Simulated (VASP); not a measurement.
# Adsorption sites of CO on Ag(111), part 4 of 8

Which site of Ag(111) does CO prefer, and what does it do to the work function?

VASP 6.6.1, plane waves and PAW; the level of theory is named at each step.

So far. Step 6 (The free molecule): The run ended after 3 ionic steps, 0.002 eV below its first step, once the forces on the free atoms met EDIFFG = -0.03. Step 6 (The free molecule): Energy at zero smearing: -14.78208 eV.

### Step 7. Relaxing the adsorbate

This step: PBE; plane waves and PAW (Ag, C, O) (VASP 6.6.1).

System of this step: Ag12CO (Ag(111)). The cell holds 14 atoms: 12 Ag, 1 C and 1 O. Its edges and angles: a = 5.862 Å, b = 5.862 Å, c = 19.787 Å, α = 90.0°, β = 90.0°, γ = 60.0°. It derives from Ag. CO over the ontop site of Ag(111). Vacuum lies along c.

The adsorbate starts over a high-symmetry site, and it relaxes with the upper layers within that symmetry.

The input, INCAR:

```
SYSTEM = Ag12CO
PREC = Normal
ENCUT = 440
EDIFF = 1E-05
NELM = 120
ISMEAR = 1
SIGMA = 0.15
LREAL = Auto
ALGO = Fast
GGA = PE
NBANDS = 88
LASPH = .TRUE.
LORBIT = 11
LWAVE = .FALSE.
LCHARG = .FALSE.
KPAR = 4
IBRION = 2
NSW = 50
ISIF = 2
EDIFFG = -0.03
POTIM = 0.4
MAXMIX = 40
IDIPOL = 3
LDIPOL = .TRUE.
DIPOL = 0.5 0.5 0.534
```

The input, POSCAR:

```
Ag12CO
1.0
    5.8624623538      0.0000000000      0.0000000000
    2.9312311769      5.0770413271      0.0000000000
    0.0000000000      0.0000000000     19.7866804677
Ag C O
12 1 1
Selective dynamics
Direct
    0.1666666700      0.1666666700      0.3790428600  F F F
    0.6666666700      0.1666666700      0.3790428600  F F F
    0.1666666700      0.6666666700      0.3790428600  F F F
    0.6666666700      0.6666666700      0.3790428600  F F F
    0.8333333300      0.3333333300      0.4985400900  T T T
    0.3333333300      0.3333333300      0.4985400900  T T T
    0.8333333300      0.8333333300      0.4985400900  T T T
    0.3333333300      0.8333333300      0.4985400900  T T T
    0.0000000000      0.0000000000      0.6181427100  T T T
    0.5000000000      0.0000000000      0.6181427100  T T T
    0.0000000000      0.5000000000      0.6181427100  T T T
    0.5000000000      0.5000000000      0.6181427100  T T T
    0.0000000000      0.0000000000      0.7141669000  T T T
    0.0000000000      0.0000000000      0.7722868000  T T T
```

The input, KPOINTS:

```
Automatic mesh
0
Gamma
6 6 1
0 0 0
```

PAW data sets: Ag, C and O (PBE family, release 64).

Started as:

```sh
> mpirun -np 4 vasp_std
```

The log of the run:

```text
[banner, memory and clock lines left out]
running    4 mpi-ranks, on    1 nodes
[...]
LDA part: xc-table for (Slater+PW92), standard interpolation
 POSCAR, INCAR and KPOINTS ok, starting setup
[...]
entering main loop
       N       E                     dE             d eps       ncg     rms          rms(c)
DAV:   1     0.846240086650E+03    0.84624E+03   -0.60105E+04  1248   0.122E+03
DAV:   2    -0.307806858895E+01   -0.84932E+03   -0.80849E+03  1368   0.286E+02
DAV:   3    -0.474328648245E+02   -0.44355E+02   -0.43155E+02  1424   0.604E+01
DAV:   4    -0.484292979316E+02   -0.99643E+00   -0.97279E+00  1336   0.921E+00
[...]
RMM:  19    -0.445049866207E+02   -0.15169E-04   -0.12526E-06   372   0.265E-03    0.140E-03
RMM:  20    -0.445050064524E+02   -0.19832E-04   -0.62211E-07   345   0.254E-03    0.132E-03
RMM:  21    -0.445050155732E+02   -0.91207E-05   -0.19150E-07   273   0.226E-03
   1 F= -.44505016E+02 E0= -.44503175E+02  d E =-.445050E+02
[... from here on, the cycles between the ionic steps are left out ...]
   2 F= -.44630193E+02 E0= -.44628302E+02  d E =-.125178E+00
   5 F= -.44660535E+02 E0= -.44658696E+02  d E =-.299709E-01
   9 F= -.44669940E+02 E0= -.44667994E+02  d E =-.941746E-02
  13 F= -.44673251E+02 E0= -.44671253E+02  d E =-.191408E-02
  17 F= -.44686184E+02 E0= -.44683910E+02  d E =-.105371E-02
  21 F= -.44687184E+02 E0= -.44684863E+02  d E =-.205422E-02
  25 F= -.44690272E+02 E0= -.44687907E+02  d E =-.308821E-02
  29 F= -.44696370E+02 E0= -.44693818E+02  d E =-.581928E-03
  33 F= -.44698221E+02 E0= -.44695632E+02  d E =-.185122E-02
  37 F= -.44698859E+02 E0= -.44696295E+02  d E =-.956749E-04
  41 F= -.44700133E+02 E0= -.44697638E+02  d E =-.137031E-02
  45 F= -.44700416E+02 E0= -.44697969E+02  d E =-.165291E-02
  49 F= -.44700508E+02 E0= -.44698063E+02  d E =-.912409E-04
  50 F= -.44700543E+02 E0= -.44698092E+02  d E =-.126659E-03
[...]
```

The job ended after 8.6 min (4 MPI ranks of Intel Xeon 6975P-C (Granite Rapids), shared host; peak memory 1.9 GiB).

Parts of OUTCAR (step 7):

```text
 dipolmoment           0.000000      0.000000     -0.019972 electrons x Angstroem

 k-point     1 :       0.0000    0.0000    0.0000
  band No.  band energies     occupation
    ...
     64      -2.3336      2.00000
     65      -2.3191      2.00000
     66      -2.3191      2.00000
     67      -2.2946      2.00000
     68      -0.3509      2.00000
     69       0.5105      0.03432
     70       0.5105      0.03415
     71       0.7366     -0.00583
     72       1.2527     -0.00000
     73       1.2528     -0.00000
    ...

  Total       -0.4958004     -0.4958004      0.5273335      0.0000000     -0.0000000      0.0000000
  in kB       -1.3488192     -1.3488192      1.4346046      0.0000000     -0.0000000      0.0000000
  external PRESSURE =      -0.4210113 kB  Pullay stress =       0.0000000 kB

 POSITION                                       TOTAL-FORCE (eV/Angst)
 -----------------------------------------------------------------------------------
      1.46562      0.84617      7.50000        -0.026837     -0.015494     -0.054376
      4.39685      0.84617      7.50000         0.026837     -0.015494     -0.054376
      2.93123      3.38469      7.50000        -0.000000      0.030988     -0.054376
      5.86246      3.38469      7.50000        -0.000000     -0.000000      0.083603
      5.86246      1.68537      9.84856        -0.000000     -0.038808     -0.015122
      2.93123      1.69235      9.83192        -0.000000     -0.000000     -0.000992
      7.33412      4.23436      9.84856         0.033609      0.019404     -0.015122
      4.39080      4.23436      9.84856        -0.033609      0.019404     -0.015122
      0.00000      0.00000     12.20607        -0.000000     -0.000000      0.067629
      2.93123      0.00584     12.16329        -0.000000     -0.010148      0.016199
      1.47067      2.53560     12.16329        -0.008788      0.005074      0.016199
      4.39179      2.53560     12.16329         0.008788      0.005074      0.016199
      0.00000      0.00000     14.32283        -0.000000      0.000000     -0.073660
      0.00000      0.00000     15.47486        -0.000000      0.000000      0.083318
 -----------------------------------------------------------------------------------
    total drift:                               -0.000176     -0.000102      0.021114

  FREE ENERGIE OF THE ION-ELECTRON SYSTEM (eV)
  ---------------------------------------------------
  free  energy   TOTEN  =       -44.7005430327 eV

  energy  without entropy=      -44.6931906571  energy(sigma->0) =      -44.69809224

 vacuum level on the upper side and lower side of the slab         4.555         4.636

[... 6 parts as in an earlier step ...]

[... 13 further parts left out ...]
[key lines of the parts left out:]
E-fermi :   0.3945
```

Relaxation path (22 of 50):

| step | energy less that of the first step (eV) | largest force (eV/Å) |
| --- | --- | --- |
| 1 | 0.0000 | 2.0947 |
| 3 | -0.1255 | 2.5966 |
| 6 | -0.1555 | 0.3156 |
| 8 | -0.1605 | 0.2114 |
| 10 | -0.1645 | 0.4977 |
| 13 | -0.1682 | 0.3636 |
| 15 | -0.1765 | 0.2759 |
| 17 | -0.1812 | 0.4146 |
| 20 | -0.1822 | 0.1743 |
| 22 | -0.1822 | 0.1767 |
| 24 | -0.1835 | 0.1644 |
| 27 | -0.1908 | 0.3352 |
| 29 | -0.1914 | 0.1292 |
| 31 | -0.1918 | 0.0868 |
| 34 | -0.1935 | 0.1206 |
| 36 | -0.1938 | 0.2974 |
| 38 | -0.1940 | 0.2710 |
| 41 | -0.1951 | 0.0693 |
| 43 | -0.1954 | 0.0640 |
| 45 | -0.1954 | 0.0723 |
| 48 | -0.1954 | 0.0727 |
| 50 | -0.1955 | 0.0833 |

The atoms that moved most (Å):

| atom | dx | dy | dz | length |
| --- | --- | --- | --- | --- |
| O14 | 0.000 | 0.000 | 0.194 | 0.194 |
| C13 | 0.000 | 0.000 | 0.192 | 0.192 |
| Ag10 | 0.000 | 0.006 | -0.068 | 0.068 |
| Ag11 | 0.005 | -0.003 | -0.068 | 0.068 |
| Ag12 | -0.005 | -0.003 | -0.068 | 0.068 |
| Ag6 | 0.000 | 0.000 | -0.033 | 0.033 |
| Ag9 | 0.000 | 0.000 | -0.025 | 0.025 |
| Ag5 | 0.000 | -0.007 | -0.016 | 0.017 |

Final coordinates:

```cif
data_structure
_symmetry_space_group_name_H-M 'P 1'
_symmetry_Int_Tables_number 1
_cell_length_a 5.8625
_cell_length_b 5.8625
_cell_length_c 19.7867
_cell_angle_alpha 90.000
_cell_angle_beta 90.000
_cell_angle_gamma 60.000
_cell_volume 588.93
loop_
_atom_site_label
_atom_site_type_symbol
_atom_site_fract_x
_atom_site_fract_y
_atom_site_fract_z
_atom_site_occupancy
Ag1 Ag 0.16667 0.16667 0.37904 1
Ag2 Ag 0.66667 0.16667 0.37904 1
Ag3 Ag 0.16667 0.66667 0.37904 1
Ag4 Ag 0.66667 0.66667 0.37904 1
Ag5 Ag 0.83402 0.33196 0.49774 1
Ag6 Ag 0.33333 0.33333 0.49690 1
Ag7 Ag 0.83402 0.83402 0.49774 1
Ag8 Ag 0.33196 0.83402 0.49774 1
Ag9 Ag 0.00000 0.00000 0.61688 1
Ag10 Ag 0.49942 0.00115 0.61472 1
Ag11 Ag 0.00115 0.49942 0.61472 1
Ag12 Ag 0.49942 0.49942 0.61472 1
C13 C 0.00000 0.00000 0.72386 1
O14 O 0.00000 0.00000 0.78208 1
```

The run used up its steps with a largest force of 0.08 eV/Å at its last finished step, so it is continued.

### Step 8. Going on with the relaxation, site ontop

The relaxation goes on from its last finished geometry.

Changes to INCAR since step 7:

```diff
@@ -16,3 +16,3 @@
 KPAR = 4
-IBRION = 2
+IBRION = 1
 NSW = 50
@@ -20,3 +20,3 @@
 EDIFFG = -0.03
-POTIM = 0.4
+POTIM = 0.3
 MAXMIX = 40
```

The input, POSCAR:

```
Ag12CO
1.0
    5.8624623538      0.0000000000      0.0000000000
    2.9312311769      5.0770413271      0.0000000000
    0.0000000000      0.0000000000     19.7866804677
Ag C O
12 1 1
Selective dynamics
Direct
    0.1666666700      0.1666666700      0.3790428600  F F F
    0.6666666700      0.1666666700      0.3790428600  F F F
    0.1666666700      0.6666666700      0.3790428600  F F F
    0.6666666700      0.6666666700      0.3790428600  F F F
    0.8340208108      0.3319583684      0.4977366822  T T T
    0.3333333300      0.3333333300      0.4968958536  T T T
    0.8340208108      0.8340208108      0.4977366822  T T T
    0.3319583684      0.8340208108      0.4977366822  T T T
    0.0000000000      0.0000000000      0.6168833502  T T T
    0.4994247127      0.0011505747      0.6147212604  T T T
    0.0011505747      0.4994247127      0.6147212604  T T T
    0.4994247127      0.4994247127      0.6147212604  T T T
    0.0000000000      0.0000000000      0.7238623545  T T T
    0.0000000000      0.0000000000      0.7820846303  T T T
```

KPOINTS is that of step 7.

Started as:

```sh
> mpirun -np 4 vasp_std
```

The log of the run:

```text
[... set-up lines as in an earlier step ...]
 entering main loop
       N       E                     dE             d eps       ncg     rms          rms(c)
DAV:   1     0.844539325640E+03    0.84454E+03   -0.60068E+04  1248   0.122E+03
DAV:   2    -0.320781757574E+01   -0.84775E+03   -0.80637E+03  1368   0.285E+02
DAV:   3    -0.473023854314E+02   -0.44095E+02   -0.43025E+02  1448   0.603E+01
DAV:   4    -0.482269758630E+02   -0.92459E+00   -0.90574E+00  1312   0.889E+00
DAV:   5    -0.482490267494E+02   -0.22051E-01   -0.22034E-01  1424   0.138E+00    0.172E+01
RMM:   6    -0.451830349225E+02    0.30660E+01   -0.12173E+01  1232   0.130E+01    0.117E+01
RMM:   7    -0.450567865393E+02    0.12625E+00   -0.12231E+00  1232   0.313E+00    0.702E+00
RMM:   8    -0.458529587248E+02   -0.79617E+00   -0.14539E+00  1236   0.308E+00    0.427E+00
RMM:   9    -0.447057374682E+02    0.11472E+01   -0.48208E-01  1236   0.193E+00    0.792E-01
RMM:  10    -0.447008070188E+02    0.49304E-02   -0.38706E-02  1236   0.591E-01    0.213E-01
RMM:  11    -0.447005017027E+02    0.30532E-03   -0.34807E-03  1244   0.194E-01    0.118E-01
RMM:  12    -0.447001649403E+02    0.33676E-03   -0.14241E-03  1237   0.110E-01    0.455E-02
RMM:  13    -0.447001597896E+02    0.51507E-05   -0.37820E-04  1246   0.588E-02    0.244E-02
RMM:  14    -0.447002375504E+02   -0.77761E-04   -0.16602E-04  1138   0.304E-02    0.151E-02
RMM:  15    -0.447003690344E+02   -0.13148E-03   -0.60818E-05   901   0.171E-02    0.695E-03
RMM:  16    -0.447004345385E+02   -0.65504E-04   -0.20009E-05   807   0.948E-03    0.317E-03
RMM:  17    -0.447004635900E+02   -0.29052E-04   -0.68540E-06   712   0.555E-03    0.195E-03
RMM:  18    -0.447004803970E+02   -0.16807E-04   -0.31677E-06   512   0.378E-03    0.177E-03
RMM:  19    -0.447005034272E+02   -0.23030E-04   -0.13336E-06   445   0.304E-03    0.129E-03
RMM:  20    -0.447005236823E+02   -0.20255E-04   -0.56178E-07   314   0.240E-03    0.107E-03
RMM:  21    -0.447005345235E+02   -0.10841E-04   -0.24390E-07   285   0.228E-03    0.986E-04
RMM:  22    -0.447005394851E+02   -0.49617E-05   -0.12294E-07   236   0.216E-03
   1 F= -.44700539E+02 E0= -.44698090E+02  d E =-.447005E+02
 BRION: g(F)=  0.733E-03 g(S)=  0.000E+00
 bond charge predicted
       N       E                     dE             d eps       ncg     rms          rms(c)
DAV:   1    -0.447000497885E+02    0.48474E-03   -0.12887E-01  1312   0.105E+00    0.110E-01
RMM:   2    -0.447000317947E+02    0.17994E-04   -0.20429E-03  1257   0.146E-01    0.604E-02
RMM:   3    -0.447000620455E+02   -0.30251E-04   -0.32545E-04  1243   0.589E-02    0.212E-02
RMM:   4    -0.447000401433E+02    0.21902E-04   -0.66065E-05   996   0.297E-02    0.120E-02
RMM:   5    -0.447000617487E+02   -0.21605E-04   -0.18241E-05   769   0.160E-02    0.550E-03
RMM:   6    -0.447000640231E+02   -0.22745E-05   -0.35122E-06   715   0.699E-03
   2 F= -.44700064E+02 E0= -.44697580E+02  d E =0.475462E-03
[...]
3 F= -.44700922E+02 E0= -.44698438E+02  d E =-.857831E-03
[...]
4 F= -.44701125E+02 E0= -.44698620E+02  d E =-.203124E-03
 BRION: g(F)=  0.896E-04 g(S)=  0.000E+00 retain N=  2 mean eig= 1.13
 eig:   0.177  2.092
 bond charge predicted
       N       E                     dE             d eps       ncg     rms          rms(c)
DAV:   1    -0.447013034589E+02   -0.18232E-03   -0.76354E-02  1240   0.831E-01    0.230E-02
RMM:   2    -0.447013382121E+02   -0.34753E-04   -0.41671E-04  1235   0.984E-02    0.941E-03
RMM:   3    -0.447013376376E+02    0.57451E-06   -0.59566E-05  1008   0.356E-02
   5 F= -.44701338E+02 E0= -.44698808E+02  d E =-.212659E-03
 BRION: g(F)=  0.326E-04 g(S)=  0.000E+00 retain N=  1 mean eig= 4.09
 eig:   4.085
 reached required accuracy - stopping structural energy minimisation
```

Wall time 81 s (4 MPI ranks); peak memory 1.8 GiB; 4.8 min of CPU time.

From OUTCAR (step 8):

```text
   NELECT =     142.0000    total number of electrons

 dipolmoment           0.000000      0.000000     -0.019005 electrons x Angstroem

 E-fermi :   0.3935

 k-point     1 :       0.0000    0.0000    0.0000
  band No.  band energies     occupation
    ...
     64      -2.3343      2.00000
     65      -2.3207      2.00000
     66      -2.3207      2.00000
     67      -2.2959      2.00000
     68      -0.3502      2.00000
     69       0.5087      0.03703
     70       0.5087      0.03685
     71       0.7358     -0.00579
     72       1.2505     -0.00000
     73       1.2506     -0.00000
    ...

  Total       -0.5665547     -0.5665547      0.3785693      0.0000000      0.0000000      0.0000000
  in kB       -1.5413054     -1.5413054      1.0298935      0.0000000      0.0000000      0.0000000
  external PRESSURE =      -0.6842391 kB  Pullay stress =       0.0000000 kB

 POSITION                                       TOTAL-FORCE (eV/Angst)
 -----------------------------------------------------------------------------------
      1.46562      0.84617      7.50000        -0.024949     -0.014404     -0.056437
      4.39685      0.84617      7.50000         0.024949     -0.014404     -0.056437
      2.93123      3.38469      7.50000         0.000000      0.028809     -0.056437
      5.86246      3.38469      7.50000         0.000000     -0.000000      0.088785
      5.86246      1.68223      9.84768         0.000000     -0.008933      0.003957
      2.93123      1.69235      9.83213         0.000000     -0.000000      0.006725
      7.33684      4.23593      9.84768         0.007737      0.004467      0.003957
      4.38809      4.23593      9.84768        -0.007737      0.004467      0.003957
     -0.00000      0.00000     12.21265         0.000000     -0.000000      0.007975
      2.93123      0.00475     12.16472         0.000000     -0.004131      0.007246
      1.46973      2.53614     12.16472        -0.003577      0.002065      0.007246
      4.39273      2.53614     12.16472         0.003577      0.002065      0.007246
     -0.00000      0.00000     14.32372         0.000000     -0.000000      0.014937
     -0.00000      0.00000     15.47647        -0.000000     -0.000000      0.017280
 -----------------------------------------------------------------------------------
    total drift:                               -0.000177     -0.000102      0.003426

  FREE ENERGIE OF THE ION-ELECTRON SYSTEM (eV)
  ---------------------------------------------------
  free  energy   TOTEN  =       -44.7013376376 eV

  energy  without entropy=      -44.6937495147  energy(sigma->0) =      -44.69880826

 vacuum level on the upper side and lower side of the slab         4.564         4.634

[... 8 parts as in an earlier step ...]

[... 10 further parts left out ...]
```

Relaxation path:

| step | energy less that of the first step (eV) | largest force (eV/Å) |
| --- | --- | --- |
| 1 | 0.0000 | 0.0885 |
| 2 | 0.0005 | 0.4118 |
| 3 | -0.0004 | 0.0599 |
| 4 | -0.0006 | 0.0414 |
| 5 | -0.0008 | 0.0173 |

The relaxed structure:

```xyz
14
Lattice="5.8625 0.0000 0.0000 2.9312 5.0770 0.0000 0.0000 0.0000 19.7867" Properties=species:S:1:pos:R:3
Ag    1.4656    0.8462    7.5000
Ag    4.3968    0.8462    7.5000
Ag    2.9312    3.3847    7.5000
Ag    5.8625    3.3847    7.5000
Ag    5.8625    1.6822    9.8477
Ag    2.9312    1.6923    9.8321
Ag    7.3368    4.2359    9.8477
Ag    4.3881    4.2359    9.8477
Ag    0.0000    0.0000   12.2127
Ag    2.9312    0.0048   12.1647
Ag    1.4697    2.5361   12.1647
Ag    4.3927    2.5361   12.1647
C     0.0000    0.0000   14.3237
O     0.0000    0.0000   15.4765
```

This step gave:

```yaml
electronic_cycles: 40
electrons: 142
free_energy_toten: -44.70 eV
energy_at_zero_smearing: -44.70 eV
fermi_energy: 0.3935 eV
dipole_moment: 0, 0, -0.01901 e·Å
```

The run ended after 5 ionic steps, 0.001 eV below its first step, once the forces on the free atoms met EDIFFG = -0.03.

[end of part 4 of 8]

[Lines on the potential files, build, host, timing and source positions are cut from VASP's logs without a mark.]

[Logs are printed without paths, hosts, clocks, repeated set-up lines and the standing remarks that a program may print on its own settings, such as how far it seeks lower states.]

[Hosts, paths, dates, database ids (printed as entryN), source tags and the programs' standing remarks are cut or masked in the printed files.]

[Runs that stopped without an error message from VASP are left out.]

[In band tables of VASP the shares of atoms and orbitals are scaled to a sum of 1 inside the atoms' spheres.]
